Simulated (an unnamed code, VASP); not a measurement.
## Ta2BPSNO (Ta2NOS MXene under honeycomb BP, AB): VASP beside the unnamed code

Wanted: the spread between two codes on one cell, functional and k mesh. Of the first pair: The structure shown is the start of the unnamed-code relaxation below; VASP solves that cell, so the two are compared at the walk's first step.

Main program and level: unnamed code; plane waves, with VASP 6.6.1 beside it; PBE with D3(BJ).

### 1. Set-up

The cell holds 7 atoms: 1 S, 2 Ta, 1 N, 1 O, 1 P and 1 B. Its edges and angles: a = 3.182 Å, b = 3.182 Å, c = 40.966 Å, α = 90.0°, β = 90.0°, γ = 120.0°. Vacuum lies along c. The height across the vacuum is the one that the program set for its solve, not the one typed.

### 2. The unnamed code: relaxation, PBE with D3(BJ)

The unnamed code runs on its default PAW (the set named soft_2) files.

The two programs are compared at the cell with which this relaxation starts, whose forces are those of its first step.

The input, input.yaml:

```yaml
crystal:
  lattice:
    - [3.18229, 0.0, 0.0]
    - [-1.591145, 2.7559439822, 0.0]
    - [0.0, 0.0, 24.5829259374]
  atoms:
    - { symbol: S, position: [0.3333333333, 0.6666666667, 0.3254291218] }
    - { symbol: Ta, position: [0.6666666667, 0.3333333333, 0.3997639806], spin: 1.0 }
    - { symbol: "N", position: [0.0, 0.0, 0.450397222] }
    - { symbol: Ta, position: [0.3333333333, 0.6666666667, 0.5010304634], spin: 1.0 }
    - { symbol: O, position: [0.6666666667, 0.3333333333, 0.5505010255] }
    - { symbol: P, position: [0.0, 0.0, 0.6745708782] }
    - { symbol: B, position: [0.6666666667, 0.3333333333, 0.6745708782] }
  periodic: [true, true, false]
magnetization:
  spin_polarized: true
kpoints:
  mp_grid: { grid: [12, 12, 1] }
hamiltonian:
  xc: pbe
  dispersion: d3bj
scf:
  occupations: { method: fermi_dirac, width: 0.05 }
relax:
  f_tol: 0.01
  max_steps: 90
  cell: {}
```

Started as:

```sh
$ dft run input.yaml --threads 2 --pin off --max-ram 4096MiB --backend cpu --events-out ev --progress --plain --runs-dir out
```

Numbers of over 12 decimals in the logs are rounded to 6 here.

The program printed:

```text
Warning: crystal.periodic: the lattice vector that does not repeat stood 0.000° off the slab's normal, 24.583 Å along it as the deck builds it. The run solves the slab on a vector along the normal, 40.966 Å long, with every atom where it was (on the deck's vector they left 16.00 Å outside them, and the widest stretch free of ions among them is 3.05 Å). A fractional position that the run reports is one of the run's ce [...]
crystal.periodic: the lattice vector that does not repeat stood 0.000° off the slab's normal, 24.583 Å along it as the deck builds it. The run solves the slab on a vector along the normal, 40.966 Å long, with every atom where it was (on the deck's vector they left 16.00 Å outside them, and the widest stretch free of ions among them is 3.05 Å). A fractional position that the run reports is one of the run's cell, which [...]
Engine: dft, x86_64-unknown-linux-gnu
Pseudopotentials: kind: paw
Pseudopotential: S, paw, valence charge 6, recommended cutoff 420 eV (normal), S.paw
Pseudopotential: Ta, paw, valence charge 13, recommended cutoff 420 eV (normal), Ta.paw
Pseudopotential: N, paw, valence charge 5, recommended cutoff 420 eV (normal), N.paw
Pseudopotential: O, paw, valence charge 6, recommended cutoff 420 eV (normal), O.paw
Pseudopotential: P, paw, valence charge 5, recommended cutoff 420 eV (normal), P.paw
Pseudopotential: B, paw, valence charge 3, recommended cutoff 420 eV (normal), B.paw
Functional definition: PBE
  parameter kappa = 0.804
  parameter beta = 0.066725
  exchange = pbe_x(kappa = kappa, mu = beta*pi^2/3)
  correlation = pbe_c(beta = beta)
Crystal: 7 atoms, lattice volume = 359.279 Å³
Basis set: ecut = 420 eV, 7073 PW (Γ), exchange–correlation on 48×48×576 points (8 copies of the dense FFT grid, shifted against one another)
Bands: 34, of which v1, the nominal top of the filled ones, is band 26 counted from 1 (25 counted from 0)
Symmetry: 6 space group operations
Space group: P3m1 (ITA 156), of the structure as read, at distance tolerance 7.1e-5 Å
Magnetic group: BNS 156.49 (UNI 1279), of the structure as read, at distance tolerance 7.1e-5 Å
k-points: 19 of 144 (time reversal used)
Non-local potential: S, projectors of the file, l = 0: 2, l = 1: 2, l = 2: 2
Non-local potential: Ta, projectors of the file, l = 0: 3, l = 1: 2, l = 2: 2, l = 3: 1
Non-local potential: N, projectors of the file, l = 0: 2, l = 1: 2, l = 2: 1
[...]
Crystal: 7 atoms, lattice volume = 362.237 Å³
iter 1 solved again at ethr=3.97e-8 eV; its pass at ethr=3.10e-3 eV (dr2=2.03e-5 eV) is discarded
SCF iter   1: F=—  HF=-22636.136380 eV  |F-HF|=—  |Δ(HF+E_count)|=         —  Δρ=3.32e-5 (↑3.23e-5 ↓3.32e-5)  dr2=2.08e-5  dr2_m=1.01e-6  M=0.000 μB ∫|m|=0.000 μB  β_m=0.65  ethr=3.97e-8  ⟨swp⟩=4.0  Hψ=9253  notcnv=0
preconditioner: auto → LDOS  [metal: Δε(μ)=0.110 eV  Ē_g=9.909 eV  σ=0.050 eV  W_gap=0.49  n_scr=22 (ndim 8)  ℏωp=11.5 eV  f_vac=0.705  D(μ)=1.29/eV (n_scr^D=10)]
spin=Collinear: LDOS preconditioning applied to the charge; magnetization (m = ρ↑ − ρ↓) channel mixes plain (no charge-response kernel on spin).
SCF iter   2: F=—  HF=-22636.136378 eV  |F-HF|=—  |Δ(HF+E_count)|=   1.67e-6  Δρ=1.36e-5 (↑1.09e-5 ↓1.36e-5)  dr2=5.89e-6  dr2_m=1.72e-7  M=0.000 μB ∫|m|=0.000 μB  β_m=0.42  ethr=3.97e-8  ⟨swp⟩=3.1  Hψ=2167  notcnv=0
SCF iter   3: F=—  HF=-22636.136377 eV  |F-HF|=—  |Δ(HF+E_count)|=   8.69e-7  Δρ=9.86e-6 (↑7.91e-6 ↓9.86e-6)  dr2=5.85e-7  dr2_m=1.16e-7  M=0.000 μB ∫|m|=0.000 μB  β_m=0.43  ethr=1.15e-8  ⟨swp⟩=3.2  Hψ=2121  notcnv=0
SCF iter   4: F=—  HF=-22636.136377 eV  |F-HF|=—  |Δ(HF+E_count)|=   2.40e-7  Δρ=4.48e-6 (↑3.71e-6 ↓4.48e-6)  dr2=5.57e-8  dr2_m=2.91e-8  M=0.000 μB ∫|m|=0.000 μB  β_m=0.55  ethr=1.15e-9  ⟨swp⟩=3.2  Hψ=2456  notcnv=0
SCF iter   5: F=—  HF=-22636.136378 eV  |F-HF|=—  |Δ(HF+E_count)|=   1.43e-7  Δρ=1.18e-6 (↑1.04e-6 ↓1.18e-6)  dr2=4.24e-9  dr2_m=2.34e-9  M=0.000 μB ∫|m|=0.000 μB  β_m=0.55  ethr=1.09e-10  ⟨swp⟩=3.3  Hψ=2835  notcnv=0
iter 6 did not close the SCF: its close was put off for a magnetic moment that had not settled (scf_convergence_deferred on its scf_iter line)
SCF iter   6: F=-22636.136378 eV  HF=-22636.136378 eV  |F-HF|=1.43e-8  |Δ(HF+E_count)|=   3.65e-8  Δρ=2.78e-7 (↑2.56e-7 ↓2.78e-7)  dr2=6.54e-10  dr2_m=1.35e-10  M=0.000 μB ∫|m|=0.000 μB  β_m=0.62  ethr=8.32e-12  ⟨swp⟩=3.2  Hψ=5961  notcnv=0
SCF iter   7: F=-22636.136378 eV  HF=-22636.136378 eV  |F-HF|=9.39e-10  |Δ(HF+E_count)|=   1.40e-8  Δρ=9.28e-8 (↑9.28e-8 ↓7.06e-8)  dr2=4.66e-11  dr2_m=1.06e-11  M=0.000 μB ∫|m|=0.000 μB  ethr=1.28e-12  ⟨swp⟩=2.6  Hψ=4248  notcnv=0
the starting moments were not kept: the SCF closed with an absolute magnetisation of 3.1e-6 μB, where they sum to 2 μB in size (2 sites). That is at most 0.1 of that sum. Measured as dr2_m measures the in/out step, that magnetisation stands 1.4e-12 eV from none, at or under the dr2_threshold of 2.0e-8 eV: it is no larger than a step whose dr2_m would equal this threshold.
SCF 8 converged in 7 iterations: F = -22636.136378 eV  dr2 = 4.66e-11
relax step   8: F+E_penalty+E_count = -22636.13637765 eV  Δ(F+E_penalty+E_count) = -4.142e-5 eV  max|allowed force component| = 2.080e-3 eV/Å  Δτ_max = 0.0010 Å  P = -0.002 N/m  Ω = 362.237 Å³  energy of the carried Pulay correction = -1.407e-3 eV  fix = [c, alpha, beta]  reactions: c -0.000 N/m  (7 SCF iters, dr2 threshold 2.04e-8 eV, accepted)
Initial wavefunctions: pseudopotential atomic-orbital guess (no wavefunctions were taken with the density)
iter 1 solved again at ethr=2.66e-7 eV; its pass at ethr=3.10e-3 eV (dr2=1.36e-4 eV) is discarded
SCF iter   1: F=—  HF=-22636.136782 eV  |F-HF|=—  |Δ(HF+E_count)|=         —  Δρ=2.76e-5 (↑2.76e-5 ↓2.76e-5)  dr2=4.59e-7  dr2_m=1.10e-11  M=0.000 μB ∫|m|=0.000 μB  β_m=0.65  ethr=2.66e-7  ⟨swp⟩=7.1  Hψ=17648  notcnv=0
spin=Collinear: LDOS preconditioning applied to the charge; magnetization (m = ρ↑ − ρ↓) channel mixes plain (no charge-response kernel on spin).
SCF iter   2: F=—  HF=-22636.137598 eV  |F-HF|=—  |Δ(HF+E_count)|=   8.16e-4  Δρ=9.61e-6 (↑9.60e-6 ↓9.61e-6)  dr2=8.36e-8  dr2_m=2.65e-12  M=0.000 μB ∫|m|=0.000 μB  β_m=0.57  ethr=9.00e-10  ⟨swp⟩=4.7  Hψ=3908  notcnv=0
SCF iter   3: F=—  HF=-22636.137770 eV  |F-HF|=—  |Δ(HF+E_count)|=   1.72e-4  Δρ=3.78e-6 (↑3.78e-6 ↓3.78e-6)  dr2=8.09e-9  dr2_m=7.57e-13  M=0.000 μB ∫|m|=0.000 μB  β_m=0.69  ethr=1.64e-10  ⟨swp⟩=4.0  Hψ=2568  notcnv=0
SCF iter   4: F=—  HF=-22636.137834 eV  |F-HF|=—  |Δ(HF+E_count)|=   6.46e-5  Δρ=1.90e-7 (↑1.87e-7 ↓1.90e-7)  dr2=1.45e-9  dr2_m=8.74e-14  M=0.000 μB ∫|m|=0.000 μB  β_m=0.59  ethr=1.59e-11  ⟨swp⟩=4.6  Hψ=3342  notcnv=0
SCF iter   5: F=—  HF=-22636.137840 eV  |F-HF|=—  |Δ(HF+E_count)|=   5.79e-6  Δρ=9.19e-8 (↑9.00e-8 ↓9.19e-8)  dr2=1.63e-10  dr2_m=5.07e-14  M=0.000 μB ∫|m|=0.000 μB  β_m=0.58  ethr=2.85e-12  ⟨swp⟩=4.9  Hψ=3143  notcnv=0
SCF iter   6: F=—  HF=-22636.137840 eV  |F-HF|=—  |Δ(HF+E_count)|=   9.48e-8  Δρ=2.93e-8 (↑2.93e-8 ↓2.90e-8)  dr2=9.84e-12  dr2_m=1.41e-14  M=0.000 μB ∫|m|=0.000 μB  β_m=0.62  ethr=1.00e-12  ⟨swp⟩=2.8  Hψ=1867  notcnv=0
SCF iter   7: F=-22636.137840 eV  HF=-22636.137840 eV  |F-HF|=1.07e-9  |Δ(HF+E_count)|=   2.37e-8  Δρ=1.21e-8 (↑1.21e-8 ↓1.08e-8)  dr2=1.61e-12  dr2_m=5.02e-15  M=0.000 μB ∫|m|=0.000 μB  ethr=1.00e-12  ⟨swp⟩=8.8  Hψ=8727  notcnv=0
the starting moments were not kept: the SCF closed with an absolute magnetisation of 9.3e-8 μB, where they sum to 2 μB in size (2 sites). That is at most 0.1 of that sum. Measured as dr2_m measures the in/out step, that magnetisation stands 1.3e-15 eV from none, at or under the dr2_threshold of 2.0e-11 eV: it is no larger than a step whose dr2_m would equal this threshold.
SCF 9 converged in 7 iterations: F = -22636.137840 eV  dr2 = 1.61e-12
relax step   9: F+E_penalty+E_count = -22636.13784016 eV  Δ(F+E_penalty+E_count) = -1.463e-3 eV  max|allowed force component| = 2.114e-3 eV/Å  Δτ_max = 0.0000 Å  P = +0.030 N/m  Ω = 362.237 Å³  fix = [c, alpha, beta]  reactions: c +0.000 N/m  stress off target by 2.95e-2 N/m on what of the cell is left free  SCF on the basis re-selected at this cell (its energy is not comparable with the rows above)  (7 SCF iters)
basis re-selected at this cell: Δ(F+E_penalty+E_count) = -1.463e-3 eV, ΔP = +0.032 N/m vs the last step (what re-selecting the basis moved, of the pressure what is left beyond the Pulay correction that the steps carried, after the strain that the cell walked since its last selection, with what the two solves' SCF thresholds leave and, on support functions, any second-order correction that the steps lacked; it is no m [...]
SCF converged after 7 iterations
Magnetization: 0.0000 μB (25.5000 up, 25.5000 down)
Absolute magnetization: 0.0000 μB (∫|ρ↑−ρ↓|, with the PAW one-centre terms)
Spin contamination: 0.0000 ħ² per cell (⟨S²⟩ above its minimum at these occupations)
Per-site moments (μB) at R_I (Å): [(5.081401274733394e-9, 1.012833), (-6.409401776708109e-9, 0.916091), (-6.061762189644387e-9, 0.887920), (1.4399717854203482e-8, 0.874694), (-1.8886148400510296e-8, 0.874694), (8.788418371477334e-12, 0.760998), (9.209018091724146e-11, 0.760998)]
Free energy (F): -22636.137840 eV
Harris-Foulkes:  -22636.137840 eV  (|F-HF|=1.07e-9)
Internal energy: -22636.127231 eV  (E = F + TS)
E sigma→0 (E₀):  -22636.132536 eV
Entropy (-TS):   -0.010609 eV (-1.516 meV/atom)
Fermi energy:    -5.016056 eV
--- Per-component energies (eV) ---
  E_band       = -1217.323959
  E_kinetic    = 1268.722199
  E_local      = -198723.645120  (includes V_loc(G=0)·N_el)
  E_nonlocal   = 196.922980
  E_hartree    = 98552.357716
  E_xc         = -763.422311
  E_vxc        = -767.392083  (∫ρ·V_xc dr)
  E_paw        = -18327.358893  (= ΣΔE_a)
  E_vpaw       = -296.650365  (= ΣTr[D̂ρ^β])
  E_aug_tail   = 0.002877  (compensation charges beyond the density's cutoff)
  E_ewald      = 95162.246251
  E_disp       = -1.952931  (pairwise vdW)
  E_smearing   = -0.010609  (= −TS)
  E_closure    = 0.000000  (closes the sum)
  Σ components = -22636.137840   (vs F -22636.137840, Δ=0.00e0)
--- Forces (eV/Å), atoms counted from 1 ---
  atom   1  S     -0.00000000    -0.00000000     0.00211390
  atom   2  Ta    -0.00000000     0.00000000    -0.00151635
  atom   3  N      0.00000000    -0.00000000    -0.00061891
  atom   4  Ta     0.00000000     0.00000000    -0.00005859
  atom   5  O      0.00000000     0.00000000     0.00019572
  atom   6  P      0.00000000     0.00000000    -0.00013461
  atom   7  B      0.00000000     0.00000000     0.00001797
  max |Σ_I F_I| component: 8.61e-7 eV/Å
--- 2D stress c σ (N/m, compression-positive) ---
        0.029522       0.000000      -0.000000
        0.000000       0.029522       0.000000
       -0.000000       0.000000       0.000000
  P = ½ c Tr σ = 0.0295 N/m
--- Relaxed structure (8 steps of the walk, 8 accepted, 1 SCFs on fresh bases) ---
  F+E_penalty+E_count = -22636.13784016 eV   max|allowed force component| = 2.114e-3 eV/Å   (the final SCF, on the basis selected at the relaxed cell)
  cell:  # Å, volume = 362.2366 Å³
    - [3.195361, 0, 0]
    - [-1.597680, 2.767263, 0]
    - [0, 0, 40.965852]
  atoms:
    - { symbol: S, position: [0.333333, 0.666667, 0.202385] }
    - { symbol: Ta, position: [0.666667, 0.333333, 0.241937] }
    - { symbol: N, position: [-1.0573552616131552e-17, 1.057355261613173e-17, 0.272118] }
    - { symbol: Ta, position: [0.333333, 0.666667, 0.299190] }
    - { symbol: O, position: [0.666667, 0.333333, 0.324710] }
    - { symbol: P, position: [-1.0573552616131767e-17, 1.0573552616131284e-17, 0.402876] }
    - { symbol: B, position: [0.666667, 0.333333, 0.402839] }
```

It took 3 min on 2 threads of Intel Xeon 6975P-C (Granite Rapids), shared host; peak memory 0.93 GiB.

(Part 1 of 2 ends here.)

[Lines on the potential files, build, host, timing and source positions are cut from VASP's logs without a mark.]

[Logs are printed without paths, hosts, clocks, repeated set-up lines and the standing remarks that a program may print on its own settings, such as how far it seeks lower states.]

[Hosts, paths, dates, database ids (printed as entryN), source tags and the programs' standing remarks are cut or masked in the printed files.]

[VASP runs that did not converge can be left out without a line of their own.]
